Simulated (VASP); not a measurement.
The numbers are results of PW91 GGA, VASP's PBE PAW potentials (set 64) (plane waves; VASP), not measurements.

A VASP calculation is set up with these files.

INCAR:
```
SYSTEM  =  ZnF2
PREC  =  Accurate; ENCUT  =  520; LREAL  =  .FALSE.
LASPH  =  .TRUE.
EDIFF  =  1E-6; NELM  =  100; ALGO  =  Normal
LMAXMIX  =  4
ISMEAR  =  0; SIGMA  =  0.05
GGA  =  91
IBRION  =  2; NSW  =  60; ISIF  =  3
EDIFFG  =  -0.02
LWAVE  =  .FALSE.; LCHARG  =  .FALSE.
```

**POSCAR**
```
ZnF2
1
    4.7821861534     0.0000000000     0.0000000000
    0.0000000000     4.7821861534     0.0000000000
    0.0000000000     0.0000000000     3.1869266323
Zn F
2 4
Direct
  0.0000000000   0.0000000000   0.0000000000
  0.5000000000   0.5000000000   0.5000000000
  0.3032438194   0.3032438194   1.0000000000
  0.8032438194   0.1967561806   0.5000000000
  0.1967561806   0.8032438194   0.5000000000
  0.6967561806   0.6967561806   0.0000000000
```

KPOINTS:
```
kpoints
0
Gamma
  4 4 6
```

POTCAR, in this order: Zn F (PBE.64 set). Program: vasp_std.

Q: Predict the energy per atom (σ→0), volume per atom, band gap (on the k-mesh).

A: 
```json
{
 "energy per atom (σ→0)": "-3.920 eV/atom",
 "band gap (on the k-mesh)": "3.48 eV",
 "volume_per_atom": "12.16 Å³/atom"
}
```

### OSZICAR
```
...
       N       E                     dE             d eps       ncg     rms          rms(c)
DAV:   1    -0.235201092502E+02   -0.10915E-03   -0.65777E-01  1488   0.625E+00    0.386E-01
DAV:   2    -0.235211158463E+02   -0.10066E-02   -0.27713E-02  1733   0.140E+00    0.207E-01
DAV:   3    -0.235204588464E+02    0.65700E-03   -0.44640E-04  2209   0.295E-01    0.863E-02
DAV:   4    -0.235203494375E+02    0.10941E-03   -0.28701E-04  2183   0.203E-01    0.124E-02
DAV:   5    -0.235203554801E+02   -0.60426E-05   -0.75609E-05  1509   0.878E-02    0.749E-03
DAV:   6    -0.235203555708E+02   -0.90695E-07   -0.26092E-06  1345   0.302E-02
   3 F= -.23520356E+02 E0= -.23520356E+02  d E =-.758454E-03
```

The compound is ZnF2 in the rutile structure. This run relaxes it. Symmetry was kept, so distortions that lower it aren't found. The start is the result of an earlier pass.
